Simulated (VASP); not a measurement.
# SnSe2 in VASP: single point with PBEsol

Aim: the single point of SnSe2 with PBEsol.

Everything below comes from runs of VASP 6.6.1. Logs are shortened: lines on timing, memory, paths and dates and some standing lists are left out, and cuts for length are marked.

### Step 1. The cell of the first run

The cell holds a slab with vacuum, 3 atoms: a = 3.773 Å, b = 3.773 Å, c = 29.600 Å, α = 90.00°, β = 90.00°, γ = 120.00°.

### Step 2. Single point, PBEsol

INCAR reads:

```
SYSTEM = SnSe2
  PREC = Accurate
  ENCUT = 520
  EDIFF = 1E-7
  ISMEAR = 0
  SIGMA = 0.01
  LREAL = .False.
  LASPH = .True.
  NELM = 80
  ALGO = Normal
  ISIF = 2
  LWAVE = .False.
  LCHARG = .False.
  LDIPOL = .True.
  IDIPOL = 3
  DIPOL = 0.5 0.5 0.500
  GGA = PS
  NBANDS = 20
  LUSENCCL = .False.
```

KPOINTS reads:

```
regular mesh
0
Gamma
  6 6 1
  0 0 0
```

POSCAR reads:

```
SnSe2
1.0
    3.7734635746      0.0000000000      0.0000000000
   -1.8867317873      3.2679153158      0.0000000000
    0.0000000000      0.0000000000     29.6000000000
Sn Se
1 2
Direct
    0.0000000000      0.0000000000      0.5000000000
    0.3333333333      0.6666666667      0.5537491914
    0.6666666667      0.3333333333      0.4462508086
```

Potentials or basis: VASP PAW PBE potentials, release 64 (Sn_d, Se).

On the command line:

```bash
cat potpaw_PBE.64/Sn_d/POTCAR potpaw_PBE.64/Se/POTCAR > POTCAR
mpirun -np 1 vasp_std > vasp.out
```

OUTCAR:

```text
SYSTEM = SnSe2
   PREC = Accurate
   ENCUT = 520
   EDIFF = 1E-7
   ISMEAR = 0
   LREAL = .False.
   LASPH = .True.
   NELM = 80
   ISIF = 2
   GGA = PS

 ion  position               nearest neighbor table
   1  0.000  0.000  0.500-   2 2.70   3 2.70   2 2.70   3 2.70   3 2.70   2 2.70
   2  0.333  0.667  0.554-   1 2.70   1 2.70   1 2.70
   3  0.667  0.333  0.446-   1 2.70   1 2.70   1 2.70

  LATTYP: Found a hexagonal cell.
 ALAT       =     3.7734635746
 C/A-ratio  =     7.8442522141

  Lattice vectors:

 A1 = (   3.7734635746,   0.0000000000,   0.0000000000)
 A2 = (  -1.8867317873,   3.2679153158,   0.0000000000)
 A3 = (   0.0000000000,   0.0000000000,  29.6000000000)

Analysis of symmetry for initial positions (statically):
=====================================================================
 Subroutine PRICEL returns:
 Original cell was already a primitive cell.

 Routine SETGRP: Setting up the symmetry group for a
 hexagonal supercell.

 Subroutine GETGRP returns: Found 12 space group operations
 (whereof 12 operations were pure point group operations)
 out of a pool of 24 trial point group operations.

The static configuration has the point symmetry D_3d.

Analysis of symmetry for dynamics (positions and initial velocities):
=====================================================================
 Subroutine PRICEL returns:
 Original cell was already a primitive cell.

 Routine SETGRP: Setting up the symmetry group for a
 hexagonal supercell.

 Subroutine GETGRP returns: Found 12 space group operations
 (whereof 12 operations were pure point group operations)
 out of a pool of 24 trial point group operations.

The dynamic configuration has the point symmetry D_3d.

 Subroutine INISYM returns: Found 12 space group operations
 (whereof 12 operations are pure point group operations),
 and found     1 'primitive' translations

----------------------------------------------------------------------------------------

                                     Primitive cell

  volume of cell :     365.0082

  direct lattice vectors                    reciprocal lattice vectors
     3.773463575  0.000000000  0.000000000     0.265008521  0.153002741 -0.000000000
    -1.886731787  3.267915316  0.000000000     0.000000000  0.306005482  0.000000000
     0.000000000  0.000000000 29.600000000     0.000000000 -0.000000000  0.033783784

  length of vectors
     3.773463575  3.773463575 29.600000000     0.306005482  0.306005482  0.033783784

  position of ions in fractional coordinates (direct lattice)
     0.000000000  0.000000000  0.500000000
     0.333333333  0.666666667  0.553749191
     0.666666667  0.333333333  0.446250809

  ion indices of the primitive-cell ions
   primitive index   ion index
                 1           1
                 2           2
                 3           3

----------------------------------------------------------------------------------------

 KPOINTS: regular mesh

Automatic generation of k-mesh.
 Grid dimensions read from file:
 generate k-points for:    6    6    1

 Generating k-lattice:

  Cartesian coordinates                     Fractional coordinates (reciprocal lattice)
     0.044168087  0.025500457 -0.000000000     0.166666667  0.000000000  0.000000000
     0.000000000  0.051000914  0.000000000     0.000000000  0.166666667  0.000000000
     0.000000000 -0.000000000  0.033783784     0.000000000  0.000000000  1.000000000

  Length of vectors
     0.051000914  0.051000914  0.033783784

  Shift w.r.t. Gamma in fractional coordinates (k-lattice)
     0.000000000  0.000000000  0.000000000

 Subroutine IBZKPT returns following result:
 ===========================================

 Found      7 irreducible k-points:

 Following reciprocal coordinates:
            Coordinates               Weight
  0.000000  0.000000  0.000000      1.000000
  0.166667  0.000000  0.000000      6.000000
  0.333333  0.000000  0.000000      6.000000
  0.500000  0.000000  0.000000      3.000000
  0.166667  0.166667  0.000000      6.000000
  0.333333  0.166667  0.000000     12.000000
  0.333333  0.333333  0.000000      2.000000
   k-points           NKPTS =      7   k-points in BZ     NKDIM =      7   number of bands    NBANDS=     20
   number of dos      NEDOS =    301   number of ions     NIONS =      3
   total plane-waves  NPLWV = 175616
   dimension x,y,z NGX =    28 NGY =   28 NGZ =  224
   dimension x,y,z NGXF=    56 NGYF=   56 NGZF=  448
   ions per type =               1   2
   NGX,Y,Z   is equivalent  to a cutoff of  12.34, 12.34, 12.58 a.u.
   NGXF,Y,Z  is equivalent  to a cutoff of  24.67, 24.67, 25.16 a.u.
 SYSTEM =  SnSe2
   PREC   = accura    normal or accurate (medium, high low for compatibility)
   ISTART =      0    job   : 0-new  1-cont  2-samecut
   ICHARG =      2    charge: 1-file 2-atom 10-const
   ISPIN  =      1    spin polarized calculation?
   LNONCOLLINEAR =      F non collinear calculations
   LSORBIT =      F    spin-orbit coupling
   LASPH  =      T    aspherical Exc in radial PAW
   ENCUT  =  520.0 eV  38.22 Ry    6.18 a.u.   7.02  7.02 55.04*2*pi/ulx,y,z
   NELM   =     80;   NELMIN=  2; NELMDL= -5     # of ELM steps
   EDIFF  = 0.1E-06   stopping-criterion for ELM
   LREAL  =      F    real-space projection
   EDIFFG = 0.1E-05   stopping-criterion for IOM
   NSW    =      0    number of steps for IOM
   IBRION =     -1    ionic relax: 0-MD 1-quasi-New 2-CG
   NFREE  =      0    steps in history (QN), initial steepest desc. (CG)
   ISIF   =      2    stress and relaxation
   ISYM   =      2    0-nonsym 1-usesym 2-fastsym
   POTIM  = 0.5000    time-step for ionic-motion
   TEBEG  =    0.0;   TEEND  =   0.0 temperature during run
   PSTRESS=    0.0 pullay stress
   NELECT =      26.0000    total number of electrons
   NUPDOWN=      -1.0000    fix difference up-down
   EMIN   =  10.00;   EMAX   =-10.00  energy-range for DOS
   EFERMI =   0.00;   METHOD = LEGACY
   ISMEAR =     0;   SIGMA  =   0.01  broadening in eV -4-tet -1-fermi 0-gaus
   EFERMI_NEDOS =   21; number of points for ismear=-14 and -15
   IALGO  =     38    algorithm
   IMIX   =      4    mixing-type and parameters
     AMIX     =   0.40;   BMIX     =  1.00
     AMIX_MAG =   1.60;   BMIX_MAG =  1.00
  volume/ion in A,a.u.               =     121.67       821.07
  Fermi-wavevector in a.u.,A,eV,Ry     =   0.678628  1.282421  6.265971  0.460536
  Thomas-Fermi vector in A             =   1.756587
   LORBIT       =      0    0 simple, 1 ext, 2 COOP (PROOUT), +10 PAW based schemes
   GGA     = PS    functional components
   LHFCALC =     F    Hartree Fock is set to
   AEXX    =    0.0000 exact exchange contribution
   IVDW    =     0    specifies the selected vdW correction
   LEPSILON=     F    determine dielectric tensor
   LRPA    =     F    only Hartree local field effects (RPA)
 non-spin polarized calculation
 Gauss-broadening in eV      SIGMA  =   0.01
  energy-cutoff  :      520.00
  volume of cell :      365.01
 maximum number of plane-waves:      9861
 NGX is ok and might be reduce to    28
   NGX = 13   NGY = 13   NGZ =111

 number of electron      25.9999991 magnetization

 dipolmoment           0.000000      0.000000      0.000000 electrons x Angstroem

 Free energy of the ion-electron system (eV)
  ---------------------------------------------------
  ext. energy  EPLUGINS =         0.00000000
  ---------------------------------------------------
  free energy    TOTEN  =       -12.90655899 eV

  energy without entropy =      -12.90655899  energy(sigma->0) =      -12.90655899

 E-fermi :  -3.7356     XC(G=0):  -2.3691

 val. band max:       -3.8220095443   @ k =   0.1667   0.0000   0.0000
 cond. band min:      -3.0860069837   @ k =   0.5000   0.0000   0.0000
 fundamental gap:      0.7360025606
 Fermi energy:        -3.7355957183

 k-point     1 :       0.0000    0.0000    0.0000
  band No.  band energies     occupation
      1     -24.9333      2.00000
      2     -24.9333      2.00000
      3     -24.8892      2.00000
      4     -24.8765      2.00000
      5     -24.8765      2.00000
      6     -17.6064      2.00000
[... 12 lines left out ...]
     19       1.8039      0.00000
     20       2.1899      0.00000

 k-point     2 :       0.1667    0.0000    0.0000
  band No.  band energies     occupation
      1     -24.9457      2.00000
      2     -24.9222      2.00000
      3     -24.8858      2.00000
      4     -24.8793      2.00000
      5     -24.8755      2.00000
      6     -17.3275      2.00000
[... 12 lines left out ...]
     19       2.3541      0.00000
     20       2.6300      0.00000

 k-point     3 :       0.3333    0.0000    0.0000
  band No.  band energies     occupation
      1     -24.9750      2.00000
      2     -24.9082      2.00000
      3     -24.8990      2.00000
      4     -24.8652      2.00000
      5     -24.8601      2.00000
      6     -16.5889      2.00000
[... 12 lines left out ...]
     19       3.1283      0.00000
     20       3.5369      0.00000

 k-point     4 :       0.5000    0.0000    0.0000
  band No.  band energies     occupation
      1     -24.9907      2.00000
      2     -24.9060      2.00000
      3     -24.9048      2.00000
      4     -24.8552      2.00000
      5     -24.8502      2.00000
      6     -15.9641      2.00000
[... 12 lines left out ...]
     19       4.7674      0.00000
     20       4.8662      0.00000

 k-point     5 :       0.1667    0.1667    0.0000
  band No.  band energies     occupation
      1     -24.9601      2.00000
      2     -24.9178      2.00000
      3     -24.8910      2.00000
      4     -24.8779      2.00000
      5     -24.8613      2.00000
      6     -16.8123      2.00000
[... 12 lines left out ...]
     19       3.0784      0.00000
     20       3.2809      0.00000

 k-point     6 :       0.3333    0.1667    0.0000
  band No.  band energies     occupation
      1     -24.9745      2.00000
      2     -24.9193      2.00000
      3     -24.8956      2.00000
      4     -24.8668      2.00000
      5     -24.8512      2.00000
      6     -16.0359      2.00000
[... 12 lines left out ...]
     19       4.1516      0.00000
     20       4.5810      0.00000

 k-point     7 :       0.3333    0.3333    0.0000
  band No.  band energies     occupation
      1     -24.9489      2.00000
      2     -24.9489      2.00000
      3     -24.8782      2.00000
      4     -24.8782      2.00000
      5     -24.8535      2.00000
      6     -15.5524      2.00000
[... 12 lines left out ...]
     19       4.9285      0.00000
     20       4.9496      0.00000

------------------------ aborting loop because EDIFF is reached ----------------------------------------

 vacuum level on the upper side and lower side of the slab       (xc-potential included)        -0.007        -0.007

  FORCE on cell =-STRESS in cart. coord.  units (eV):
  Direction    XX          YY          ZZ          XY          YZ          ZX
  --------------------------------------------------------------------------------------
  -------------------------------------------------------------------------------------
  Total        0.6634708      0.6634708      0.1991423     -0.0000000      0.0000000      0.0000000
  in kB        2.9122572      2.9122572      0.8741208     -0.0000000      0.0000000      0.0000000
  external PRESSURE =       2.2328784 kB  Pullay stress =       0.0000000 kB

 VOLUME and BASIS-vectors are now :
 -----------------------------------------------------------------------------
  energy-cutoff  :      520.00
  volume of cell :      365.01
      direct lattice vectors                 reciprocal lattice vectors
     3.773463575  0.000000000  0.000000000     0.265008521  0.153002741 -0.000000000
    -1.886731787  3.267915316  0.000000000     0.000000000  0.306005482  0.000000000
     0.000000000  0.000000000 29.600000000     0.000000000 -0.000000000  0.033783784

 POSITION                                       TOTAL-FORCE (eV/Angst)
 -----------------------------------------------------------------------------------
      0.00000      0.00000     14.80000         0.000000      0.000000      0.000000
     -0.00000      2.17861     16.39098         0.000000      0.000000      0.066615
      1.88673      1.08931     13.20902        -0.000000     -0.000000     -0.066615
 -----------------------------------------------------------------------------------
    total drift:                                0.000000      0.000000      0.000000

  FREE ENERGIE OF THE ION-ELECTRON SYSTEM (eV)
  ---------------------------------------------------
  free  energy   TOTEN  =       -12.9065589879 eV

  energy  without entropy=      -12.9065589879  energy(sigma->0) =      -12.90655899

 vacuum level on the upper side and lower side of the slab         2.099         2.099
```

It took 17 s on 1 × NVIDIA H100 80GB with 1 thread of AMD EPYC 7R13 (Zen 3), shared host; peak memory 1.4 GiB.

Results:

```yaml
Free_energy: -12.9066 eV
Largest_force: 0.067 eV/Å
Band_gap_on_the_k_mesh: 0.74 eV (least direct gap 1.11 eV)
```

Forces in eV/Å, atoms in the order of the input:
```
Sn   0.000  0.000  0.000
Se   0.000  0.000  0.067
Se   0.000  0.000 -0.067
```

Levels at points of the mesh, in eV from the valence-band top:
```tsv
k point	band 10	band 11	band 12	band 13	band 14	band 15	band 16	band 17
(0.00, 0.00, 0.00)	-0.47	-0.47	-0.05	-0.05	1.70	3.09	4.65	4.65
(0.50, 0.00, 0.00)	-2.49	-2.31	-0.84	-0.37	0.74	4.02	5.27	5.44
```

Caveat: the PAW data sets were made with another functional, which shifts forces and pressure a little; spin-orbit coupling is left out, which moves the levels of the heavy elements.
